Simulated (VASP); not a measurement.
Level of theory: PBE GGA, VASP's PBE PAW potentials (set 64) (plane waves; VASP 6.6.1).

VASP input:

### POSCAR
```
Ga32P31
1.0
 11.0671092088   0.0000000000   0.0000000000
  0.0000000000  11.0671092088   0.0000000000
  0.0000000000   0.0000000000  11.0671092088
Ga P
32 31
direct
  0.5000000000   0.0000000000   0.0000000000
  0.7500000000   0.2500000000   0.0000000000
  0.7500000000   0.0000000000   0.2500000000
  0.0000000000   0.0000000000   0.0000000000
  0.2500000000   0.2500000000   0.0000000000
  0.5000000000   0.5000000000   0.0000000000
  0.7500000000   0.7500000000   0.0000000000
  0.2500000000   0.0000000000   0.2500000000
  0.5018570000   0.2545110000   0.2512540000
  0.7455810000   0.4966930000   0.2513330000
  0.5000000000   0.0000000000   0.5000000000
  0.7545380000   0.2463310000   0.5027220000
  0.7500000000   0.0000000000   0.7500000000
  0.0000000000   0.5000000000   0.0000000000
  0.2500000000   0.7500000000   0.0000000000
  0.0000000000   0.2500000000   0.2500000000
  0.2500000000   0.5000000000   0.2500000000
  0.5000000000   0.7500000000   0.2500000000
  0.0000000000   0.0000000000   0.5000000000
  0.2500000000   0.2500000000   0.5000000000
  0.5032530000   0.4955100000   0.4965560000
  0.7500000000   0.7500000000   0.5000000000
  0.2500000000   0.0000000000   0.7500000000
  0.5000000000   0.2500000000   0.7500000000
  0.7500000000   0.5000000000   0.7500000000
  0.0000000000   0.7500000000   0.2500000000
  0.0000000000   0.5000000000   0.5000000000
  0.2500000000   0.7500000000   0.5000000000
  0.0000000000   0.2500000000   0.7500000000
  0.2500000000   0.5000000000   0.7500000000
  0.5000000000   0.7500000000   0.7500000000
  0.0000000000   0.7500000000   0.7500000000
  0.6250000000   0.1250000000   0.1250000000
  0.8750000000   0.3750000000   0.1250000000
  0.8750000000   0.1250000000   0.3750000000
  0.1250000000   0.1250000000   0.1250000000
  0.3750000000   0.3750000000   0.1250000000
  0.6250000000   0.6250000000   0.1250000000
  0.8750000000   0.8750000000   0.1250000000
  0.3750000000   0.1250000000   0.3750000000
  0.8750000000   0.6250000000   0.3750000000
  0.6250000000   0.1250000000   0.6250000000
  0.8750000000   0.3750000000   0.6250000000
  0.8750000000   0.1250000000   0.8750000000
  0.1250000000   0.6250000000   0.1250000000
  0.3750000000   0.8750000000   0.1250000000
  0.1250000000   0.3750000000   0.3750000000
  0.3750000000   0.6250000000   0.3750000000
  0.6250000000   0.8750000000   0.3750000000
  0.1250000000   0.1250000000   0.6250000000
  0.3750000000   0.3750000000   0.6250000000
  0.6250000000   0.6250000000   0.6250000000
  0.8750000000   0.8750000000   0.6250000000
  0.3750000000   0.1250000000   0.8750000000
  0.6250000000   0.3750000000   0.8750000000
  0.8750000000   0.6250000000   0.8750000000
  0.1250000000   0.8750000000   0.3750000000
  0.1250000000   0.6250000000   0.6250000000
  0.3750000000   0.8750000000   0.6250000000
  0.1250000000   0.3750000000   0.8750000000
  0.3750000000   0.6250000000   0.8750000000
  0.6250000000   0.8750000000   0.8750000000
  0.1250000000   0.8750000000   0.8750000000
```

KPOINTS:
```
Automatic mesh
0
Gamma
1 1 1
0 0 0
```

INCAR:
```
# general
SYSTEM  = Ga32P31
PREC    = Normal
ENCUT   = 400   # plane-wave cut-off (eV)
LREAL   = Auto   # projection in real space or not
LASPH   = T   # aspherical one-centre terms
ISYM    = 0
NELECT  = 249.0

# electronic loop
EDIFF   = 1E-5   # SCF stop (eV)
NELM    = 100
NELMIN  = 4
ALGO    = Fast   # Davidson, then RMM-DIIS
LMAXMIX = 4

# smearing
ISMEAR  = 0   # Gaussian
SIGMA   = 0.05

# functional
GGA     = PE   # PBE

# spin
ISPIN   = 2   # spin-polarised
MAGMOM  = 63*0.0159
NUPDOWN = 1

# ions
IBRION  = 2
NSW     = 60
ISIF    = 2   # forces and stress, cell fixed
EDIFFG  = -0.03   # ionic stop

# output
LWAVE   = T
LCHARG  = F
LORBIT  = 10
```

POTCAR, in this order: Ga P (PBE.64 set). Program: vasp_gam.

Output

OSZICAR:
```
       N       E                     dE             d eps       ncg     rms          rms(c)
DAV:   1     0.143277683010E+04    0.14328E+04   -0.92694E+04   632   0.112E+03
DAV:   2    -0.114362045097E+03   -0.15471E+04   -0.14756E+04   804   0.208E+02
DAV:   3    -0.288283211603E+03   -0.17392E+03   -0.17051E+03   776   0.703E+01
DAV:   4    -0.293815649058E+03   -0.55324E+01   -0.54862E+01   760   0.142E+01
DAV:   5    -0.293972915897E+03   -0.15727E+00   -0.15696E+00   784   0.254E+00    0.270E+01
RMM:   6    -0.286170716730E+03    0.78022E+01   -0.14009E+01   632   0.516E+00    0.160E+01
RMM:   7    -0.285440103500E+03    0.73061E+00   -0.13160E+01   634   0.503E+00    0.582E+00
RMM:   8    -0.285355819347E+03    0.84284E-01   -0.10706E+00   635   0.210E+00    0.265E+00
RMM:   9    -0.285330857797E+03    0.24962E-01   -0.26198E-01   635   0.972E-01    0.905E-01
RMM:  10    -0.285335186280E+03   -0.43285E-02   -0.43804E-02   639   0.445E-01    0.429E-01
RMM:  11    -0.285336942477E+03   -0.17562E-02   -0.90371E-03   658   0.203E-01    0.228E-01
RMM:  12    -0.285338304158E+03   -0.13617E-02   -0.30159E-03   635   0.124E-01    0.663E-02
RMM:  13    -0.285338498158E+03   -0.19400E-03   -0.10177E-03   657   0.646E-02    0.445E-02
RMM:  14    -0.285338538853E+03   -0.40694E-04   -0.24873E-04   688   0.303E-02    0.366E-02
RMM:  15    -0.285338554245E+03   -0.15393E-04   -0.51165E-05   503   0.139E-02    0.787E-03
RMM:  16    -0.285338558104E+03   -0.38589E-05   -0.14693E-05   387   0.740E-03
   1 F= -.28533856E+03 E0= -.28531930E+03  d E =-.285339E+03  mag=     1.0000
       N       E                     dE             d eps       ncg     rms          rms(c)
DAV:   1    -0.285395100972E+03   -0.56547E-01   -0.19919E+00   704   0.253E+00    0.801E-01
RMM:   2    -0.285406529303E+03   -0.11428E-01   -0.14867E-01   632   0.819E-01    0.203E-01
RMM:   3    -0.285408393316E+03   -0.18640E-02   -0.25020E-02   646   0.355E-01    0.145E-01
RMM:   4    -0.285408497918E+03   -0.10460E-03   -0.46094E-03   675   0.153E-01    0.952E-02
RMM:   5    -0.285408519069E+03   -0.21150E-04   -0.99391E-04   644   0.696E-02    0.297E-02
RMM:   6    -0.285408546625E+03   -0.27557E-04   -0.30163E-04   708   0.348E-02    0.261E-02
RMM:   7    -0.285408550241E+03   -0.36152E-05   -0.56330E-05   542   0.141E-02
   2 F= -.28540855E+03 E0= -.28538930E+03  d E =-.699921E-01  mag=     1.0000
       N       E                     dE             d eps       ncg     rms          rms(c)
DAV:   1    -0.285412271804E+03   -0.37252E-02   -0.21069E-01   688   0.823E-01    0.266E-01
RMM:   2    -0.285413440724E+03   -0.11689E-02   -0.15322E-02   632   0.265E-01    0.666E-02
RMM:   3    -0.285413628564E+03   -0.18784E-03   -0.25312E-03   644   0.115E-01    0.472E-02
RMM:   4    -0.285413637538E+03   -0.89738E-05   -0.44402E-04   660   0.496E-02    0.300E-02
RMM:   5    -0.285413641277E+03   -0.37392E-05   -0.10764E-04   621   0.230E-02    0.910E-03
RMM:   6    -0.285413643865E+03   -0.25882E-05   -0.29604E-05   438   0.114E-02
   3 F= -.28541364E+03 E0= -.28539441E+03  d E =-.750858E-01  mag=     1.0000
       N       E                     dE             d eps       ncg     rms          rms(c)
DAV:   1    -0.285413666734E+03   -0.25457E-04   -0.16976E-03   744   0.737E-02    0.233E-02
RMM:   2    -0.285413676662E+03   -0.99287E-05   -0.12437E-04   615   0.238E-02    0.632E-03
RMM:   3    -0.285413678231E+03   -0.15680E-05   -0.20034E-05   395   0.102E-02    0.581E-03
RMM:   4    -0.285413678408E+03   -0.17721E-06   -0.33154E-06   361   0.420E-03
   4 F= -.28541368E+03 E0= -.28539445E+03  d E =-.751203E-01  mag=     1.0000
       N       E                     dE             d eps       ncg     rms          rms(c)
DAV:   1    -0.285419414003E+03   -0.57358E-02   -0.97502E-02   656   0.590E-01    0.208E-01
RMM:   2    -0.285419951816E+03   -0.53781E-03   -0.78762E-03   632   0.189E-01    0.561E-02
RMM:   3    -0.285420053917E+03   -0.10210E-03   -0.14644E-03   667   0.820E-02    0.410E-02
RMM:   4    -0.285420042951E+03    0.10966E-04   -0.18733E-04   633   0.331E-02    0.198E-02
RMM:   5    -0.285420046025E+03   -0.30740E-05   -0.69814E-05   616   0.175E-02
   5 F= -.28542005E+03 E0= -.28540084E+03  d E =-.636762E-02  mag=     1.0000
       N       E                     dE             d eps       ncg     rms          rms(c)
DAV:   1    -0.285421283860E+03   -0.12409E-02   -0.10215E-01   688   0.604E-01    0.216E-01
RMM:   2    -0.285421864479E+03   -0.58062E-03   -0.84372E-03   632   0.195E-01    0.583E-02
RMM:   3    -0.285421983376E+03   -0.11890E-03   -0.16039E-03   670   0.852E-02    0.437E-02
RMM:   4    -0.285421971982E+03    0.11395E-04   -0.20317E-04   633   0.345E-02    0.201E-02
RMM:   5    -0.285421976514E+03   -0.45323E-05   -0.77500E-05   621   0.183E-02
   6 F= -.28542198E+03 E0= -.28540281E+03  d E =-.829811E-02  mag=     1.0000
       N       E                     dE             d eps       ncg     rms          rms(c)
DAV:   1    -0.285422002919E+03   -0.30937E-04   -0.16127E-03   744   0.757E-02    0.257E-02
RMM:   2    -0.285422009291E+03   -0.63724E-05   -0.10643E-04   632   0.226E-02    0.761E-03
RMM:   3    -0.285422009448E+03   -0.15707E-06   -0.16316E-05   372   0.923E-03    0.415E-03
RMM:   4    -0.285422009310E+03    0.13885E-06   -0.26981E-06   354   0.366E-03
   7 F= -.28542201E+03 E0= -.28540284E+03  d E =-.833090E-02  mag=     1.0000
       N       E                     dE             d eps       ncg     rms          rms(c)
DAV:   1    -0.285422982208E+03   -0.97276E-03   -0.24422E-02   656   0.293E-01    0.980E-02
RMM:   2    -0.285423131225E+03   -0.14902E-03   -0.18843E-03   632   0.939E-02    0.266E-02
RMM:   3    -0.285423163053E+03   -0.31828E-04   -0.35761E-04   679   0.407E-02    0.211E-02
RMM:   4    -0.285423160382E+03    0.26715E-05   -0.40256E-05   477   0.159E-02
   8 F= -.28542316E+03 E0= -.28540399E+03  d E =-.115107E-02  mag=     1.0000
```

File OUTCAR:
```
------------------------ aborting loop because EDIFF is reached ----------------------------------------
  FORCE on cell =-STRESS in cart. coord.  units (eV):
  Direction    XX          YY          ZZ          XY          YZ          ZX
  --------------------------------------------------------------------------------------
  Total      -15.6740646    -15.6843712    -15.6718654      0.0492083     -0.1172776      0.1272666
  in kB      -18.5263399    -18.5385220    -18.5237405      0.0581630     -0.1386191      0.1504259
  external PRESSURE =     -18.5295341 kB  Pullay stress =       0.0000000 kB
  volume of cell :     1355.51
      direct lattice vectors                 reciprocal lattice vectors
    11.067109209  0.000000000  0.000000000     0.090357832  0.000000000  0.000000000
     0.000000000 11.067109209  0.000000000     0.000000000  0.090357832  0.000000000
     0.000000000  0.000000000 11.067109209     0.000000000  0.000000000  0.090357832
  FREE ENERGIE OF THE ION-ELECTRON SYSTEM (eV)
  ---------------------------------------------------
  free  energy   TOTEN  =      -285.4231603816 eV

  energy  without entropy=     -285.3848163682  energy(sigma->0) =     -285.40398837

 total charge

# of ion       s       p       d       tot
------------------------------------------
    1        1.056   1.193   0.150   2.398
    2        1.048   1.217   0.154   2.418
    3        1.047   1.215   0.154   2.417
    4        1.048   1.212   0.153   2.414
    5        1.055   1.196   0.150   2.402
    6        1.048   1.217   0.154   2.418
    7        1.055   1.196   0.150   2.401
    8        1.055   1.193   0.149   2.397
    9        1.089   1.029   0.114   2.233
   10        1.089   1.028   0.114   2.230
   11        1.048   1.216   0.154   2.417
   12        1.091   1.045   0.117   2.253
   13        1.055   1.197   0.150   2.403
   14        1.056   1.193   0.150   2.398
   15        1.048   1.212   0.153   2.413
   16        1.048   1.216   0.154   2.417
   17        1.048   1.218   0.154   2.419
   18        1.048   1.217   0.154   2.419
   19        1.056   1.197   0.150   2.403
   20        1.048   1.217   0.154   2.419
   21        1.089   1.024   0.113   2.226
   22        1.048   1.217   0.154   2.418
   23        1.048   1.212   0.153   2.414
   24        1.048   1.217   0.154   2.419
   25        1.048   1.218   0.154   2.419
   26        1.055   1.192   0.149   2.397
   27        1.048   1.216   0.154   2.417
   28        1.055   1.195   0.150   2.401
   29        1.055   1.198   0.150   2.404
   30        1.055   1.192   0.149   2.397
   31        1.055   1.192   0.149   2.397
   32        1.048   1.212   0.153   2.414
   33        1.020   1.496   0.000   2.516
   34        1.020   1.496   0.000   2.515
   35        1.019   1.497   0.000   2.517
   36        1.015   1.511   0.000   2.526
   37        1.019   1.497   0.000   2.517
   38        1.020   1.497   0.000   2.516
   39        1.015   1.511   0.000   2.526
   40        1.020   1.496   0.000   2.516
   41        1.020   1.496   0.000   2.515
   42        1.019   1.498   0.000   2.517
   43        1.019   1.498   0.000   2.518
   44        1.015   1.511   0.000   2.526
   45        1.015   1.511   0.000   2.526
   46        1.015   1.511   0.000   2.526
   47        1.014   1.512   0.000   2.526
   48        1.020   1.497   0.000   2.517
   49        1.014   1.512   0.000   2.526
   50        1.015   1.512   0.000   2.526
   51        1.020   1.495   0.000   2.515
   52        1.020   1.495   0.000   2.515
   53        1.015   1.511   0.000   2.526
   54        1.015   1.511   0.000   2.526
   55        1.014   1.512   0.000   2.526
   56        1.015   1.511   0.000   2.526
   57        1.031   1.483   0.000   2.514
   58        1.015   1.511   0.000   2.526
   59        1.015   1.511   0.000   2.526
   60        1.031   1.484   0.000   2.515
   61        1.015   1.511   0.000   2.526
   62        1.031   1.484   0.000   2.514
   63        1.014   1.512   0.000   2.526
--------------------------------------------------
tot         65.349  84.501   4.715 154.565

 magnetization (x)

# of ion       s       p       d       tot
------------------------------------------
    1       -0.001   0.002   0.002   0.004
    2       -0.001   0.005   0.003   0.007
    3       -0.001   0.005   0.003   0.007
    4       -0.001   0.002   0.003   0.004
    5       -0.001   0.002   0.002   0.003
    6       -0.001   0.005   0.003   0.007
    7       -0.001   0.002   0.002   0.003
    8       -0.001   0.002   0.002   0.004
    9        0.001   0.005   0.001   0.007
   10        0.001   0.005   0.001   0.007
   11       -0.001   0.005   0.003   0.007
   12        0.001   0.007   0.001   0.009
   13       -0.001   0.002   0.002   0.003
   14       -0.001   0.002   0.002   0.004
   15       -0.001   0.002   0.003   0.004
   16       -0.001   0.005   0.003   0.007
   17       -0.001   0.005   0.003   0.007
   18       -0.001   0.005   0.003   0.007
...
```
(Selected blocks of OUTCAR.)

### CONTCAR
```
Ga32P31
   1.00000000000000
    11.0671092087999998    0.0000000000000000    0.0000000000000000
     0.0000000000000000   11.0671092087999998    0.0000000000000000
     0.0000000000000000    0.0000000000000000   11.0671092087999998
  Ga              P
    32    31
Direct
     0.4988655017489077    0.0005467247552208    0.0006255074184190
     0.7501046162129577    0.2498474339989822    0.9995511559401650
     0.7494097087611360    0.9992348042686222    0.2496864431983528
     0.0001882335474032    0.9997972916597661    0.9998716595233271
     0.2504698769771256    0.2490016590511339    0.0004518093829406
     0.4999678505396760    0.5001313297645347    0.9993174383490682
     0.7509901616510314    0.7494551640408539    0.0005303415682449
     0.2506798279727056    0.0005877913189057    0.2490999355416450
     0.5009159211868508    0.2520536105015849    0.2507946013154523
     0.7477344947840874    0.4984105306043987    0.2510287712668330
     0.4998328002645268    0.9993027888254203    0.4994413423396346
     0.7537600649451534    0.2464929032444799    0.5035551029267077
     0.7510295430503152    0.9999893631844650    0.7499810392026363
     0.9994636919480799    0.5011566958748719    0.0005981176068732
     0.2499170872728520    0.7501025174680289    0.9999167005615339
     0.0008525844165966    0.2504953614290735    0.2496838969753025
     0.2495078643724135    0.5002053021699070    0.2501391851004401
     0.4998164385775307    0.7504195774104380    0.2501068523834214
     0.0001370041299526    0.9998360097051862    0.5013775579130634
     0.2495824721403743    0.2498013382144130    0.5000475139931786
     0.5019126072519273    0.4978010579379957    0.4976587204610005
     0.7501372458283896    0.7501913389360747    0.5000238633192399
     0.2498938932178822    0.9998188636652403    0.7501548273555363
     0.4998840287309534    0.2504268682094394    0.7508002876719588
     0.7494298374697270    0.5002067287238166    0.7507852820737685
     0.9993349095046856    0.7492955203717979    0.2491186569038492
     0.0007228091420378    0.5003055651248702    0.4993781422539977
     0.2507343008167926    0.7492903521200648    0.5008518541498634
     0.0000092317854063    0.2489994239300904    0.7500094822588910
     0.2506289732221100    0.5009099421105662    0.7494089984086936
     0.4991625715521993    0.7493059059054891    0.7493059159174561
     0.0001714099748004    0.7501294824130783    0.7501452586847318
     0.6252674530359941    0.1268862542851487    0.1265417251621501
     0.8732086433485946    0.3745962011529931    0.1264656677508706
     0.8745814649950288    0.1254416171557686    0.3737485161368840
     0.1248967083399003    0.1250664438534790    0.1249463211325010
     0.3760892059904344    0.3758656710094671    0.1262014415079030
     0.6242475143829987    0.6237471440320933    0.1263321862481196
     0.8748844770325321    0.8751444186637305    0.1249603953778342
     0.3767052752871928    0.1270272861329071    0.3753189344996353
     0.8728514485952241    0.6231400652282089    0.3751979931535137
     0.6239381730794797    0.1257694834436354    0.6243063983073803
     0.8743734563910912    0.3762361785861848    0.6244297413674010
     0.8750124767336336    0.1249778644540733    0.8750417972918401
     0.1250146823350521    0.6250879911650330    0.1250445625789016
     0.3749444661057492    0.8749570281309206    0.1250557097405345
     0.1251291295140809    0.3750275063605713    0.3749487971499839
     0.3766417143241129    0.6233338987394841    0.3744447574466429
     0.6249834746279329    0.8748421693405695    0.3749545197647094
     0.1251350736195144    0.1250325354968901    0.6250189639904546
     0.3766475996139414    0.3743682516450159    0.6231894154838592
     0.6254740158499287    0.6231652343527755    0.6230097941621983
     0.8749040270698158    0.8747793891644535    0.6249692771623436
     0.3750160591324636    0.1250760157542951    0.8747924223517337
     0.6250180699466357    0.3749934819620181    0.8750498672259378
     0.8748909112261590    0.6250018233103263    0.8747834064294603
     0.1252208638166821    0.8747431555470855    0.3749666066157170
     0.1248537453708028    0.6250731179628433    0.6248370750849490
     0.3749949900813293    0.8751649042571843    0.6248439392866685
     0.1251327630706700    0.3750566777470201    0.8750786647025816
     0.3749500707972886    0.6250776847862513    0.8748983885584367
     0.6249515679444770    0.8748369282244968    0.8750724736040614
     0.1250219153446717    0.8749793311162684    0.8749689787585682
```

The cell is charged, with a uniform compensating background. The supercell is sampled at Γ alone, which is coarse: total energies, pressure and levels can be off, energies of defects by several tenths of an eV.

The cell is a supercell with a defect, built from GaP (zinc blende): vac_P, charge +2. The charge is that of the whole cell: the unpaired spin is spread thinly over all atoms instead of sitting next to the vacancy, so one hole is in the valence band and this isn't a localised +2 state of the vacancy. The total energy has no correction for the charge's periodic images.
